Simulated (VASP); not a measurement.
VASP runs on SrCl2 (atoms displaced from the space group 225 structure) share one base input (PBE GGA, plane waves, VASP's PBE PAW potentials (set 64)) and change the settings named in each case.

**KPOINTS**
```
Automatic mesh
0
gamma
 4 4 4
```

### POSCAR
```
SrCl2
1.0
  0.0000000000   3.4900000000   3.4900000000
  3.4900000000   0.0000000000   3.4900000000
  3.4900000000   3.4900000000   0.0000000000
Sr Cl
1 2
Cart
 -0.0228141300  -0.0011202900  -0.0405747400
  1.7642927200   1.7074231700   1.7396568100
  5.2385214100   5.2736971200   5.2809179300
```

**INCAR**
```
LWAVE  =  .False.
ALGO  =  Normal   ! blocked Davidson
GGA  =  PE   ! PBE
EDIFF  =  1E-6
ISIF  =  2   ! forces and stress, cell fixed
NELM  =  100
SYSTEM  =  SrCl2
LCHARG  =  .False.
LMAXMIX  =  4   ! l cut-off of mixed one-centre charges
LREAL  =  .False.   ! projection in real space or not
ISMEAR  =  -1   ! Fermi-Dirac
LASPH  =  .True.   ! aspherical one-centre terms
ENCUT  =  300   ! plane-wave cut-off (eV)
SIGMA  =  0.05   ! width (eV)
PREC  =  Accurate
```

POTCAR, in this order: Sr_sv Cl (PBE.64 set). Program: vasp_std.

```
change                                                                                                                          E(σ→0) (eV/atom)  pressure (GPa)  largest force (eV/Å)  gap on the mesh (eV)
------------------------------------------------------------------------------------------------------------------------------  ----------------  --------------  --------------------  --------------------
base run                                                                                                                                 -4.2544            0.86                 0.264                  5.31
GGA removed, POTCAR Sr_sv Cl (LDA.64 set)                                                                                                -4.6689      (withheld)            (withheld)            (withheld)
GGA_COMPAT = .FALSE., LNONCOLLINEAR = .TRUE., LSORBIT = .TRUE., MAGMOM = 0.0 0.0 0.0 0.0 0.0 0.0 0.0 0.0 0.0, program vasp_ncl           -4.2840            0.86                 0.264                  5.31
KPOINTS 2×2×2 Γ-centred mesh                                                                                                             -4.2412            1.09                 0.258                  5.30
```

Question: Some entries are withheld; supply them.

Answer: 
- GGA removed, POTCAR Sr_sv Cl (LDA.64 set), pressure (GPa): -2.92
- GGA removed, POTCAR Sr_sv Cl (LDA.64 set), largest force (eV/Å): 0.230
- GGA removed, POTCAR Sr_sv Cl (LDA.64 set), gap on the mesh (eV): 4.86

Energies of different potentials or functionals have different zeros.  At 300 eV the pressure can carry a Pulay error.

Left out are runs that ran out of time, are held back, or changed the cell or the kind of run, fixed moments of cells without a moment, rows past the twelfth, gaps on odd meshes, pressures of charged cells and columns that move by less than the noise.

The structure is a typed SrCl2 crystal. The cell was not relaxed at this level, its atoms were moved at random.
